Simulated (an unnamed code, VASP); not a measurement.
## Two plane-wave programs on AgB

```
Ag B
1.0
     2.83029    0.00000    0.00000
     0.00000    2.83029    0.00000
     0.00000    0.00000    2.83029
Ag B
1 1
Direct
  0.00000 0.00000 0.00000
  0.50000 0.50000 0.50000
```

The cell was built by a generator and needn't be a form met in nature.

Alike in both runs: functional LDA; k mesh 6 × 6 × 6; no spin polarisation.

The unnamed code relaxed the structure, and its values are those at the end. VASP's run is a single point on that final structure, the one shown.

```csv
,VASP,unnamed code
version,VASP 6.6.1,unnamed code
potentials or method,"VASP PAW LDA potentials, release 64 (Ag, B)",PAW plane waves
plane-wave cutoff (eV),520,420
occupations,"fermi-dirac, width 0.1 eV",fermi-dirac
valence electrons in the cell,14,22
```

|  | VASP | unnamed code | unnamed code less VASP |
| --- | --- | --- | --- |
| gap on the k mesh at the Fermi level (eV) | none | none | - |
| pressure (GPa) | 0.2 | 0.0 | -0.24 |

A gap of «none» marks a metal or a gap that the smearing closes. The two sets of potentials don't hold the same shells in valence.

Caveats: the k mesh is coarse (spacing up to 0.37 Å⁻¹), so the values aren't converged.
